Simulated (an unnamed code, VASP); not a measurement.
**ZnPb: VASP beside the unnamed code**

```
Pb Zn
1.0
     0.00000    2.95352    2.95352
     2.95352    0.00000    2.95352
     2.95352    2.95352    0.00000
Pb Zn
1 1
Direct
  0.00000 0.00000 0.00000
  0.50000 0.50000 0.50000
```

The cell was built by a generator and needn't be a form met in nature.

Alike in both runs: functional PBE; k mesh 6 × 6 × 6; occupations fermi-dirac, width 0.0538 eV; no spin polarisation.

The unnamed code relaxed the structure, and its values are those at the end. VASP's run is a single point on that final structure, the one shown.

|  | VASP | unnamed code |
| --- | --- | --- |
| version | VASP 6.6.1 | unnamed code |
| potentials or method | VASP PAW PBE potentials, release 64 (Pb_d, Zn) | PAW plane waves |
| plane-wave cutoff (eV) | 520 | 420 |
| valence electrons in the cell | 26 | 26 |

VASP gave:

* gap on the k mesh at the Fermi level (eV): none
* pressure (GPa): 0.1

Question: Which values does the unnamed code return?

Answer: gap on the k mesh at the Fermi level (eV): none; pressure (GPa): 0.0.

A gap of «none» marks a metal or a gap that the smearing closes.

The runs have no spin-orbit coupling, so splittings on Pb are missing.

Cost of the runs:

- unnamed code: 7.5 s of wall time on 1 thread of an Arm Neoverse V1, started by `dft run input.yaml --threads 1 --pin off --max-ram 2560MiB --backend cpu --events-out ev --progress --plain --runs-dir out`.

Each run was timed once on a shared host, so it is rough. The unnamed code's time covers its whole relaxation, of 6 steps. The unnamed code was a development build. These times show the scale of the cost.
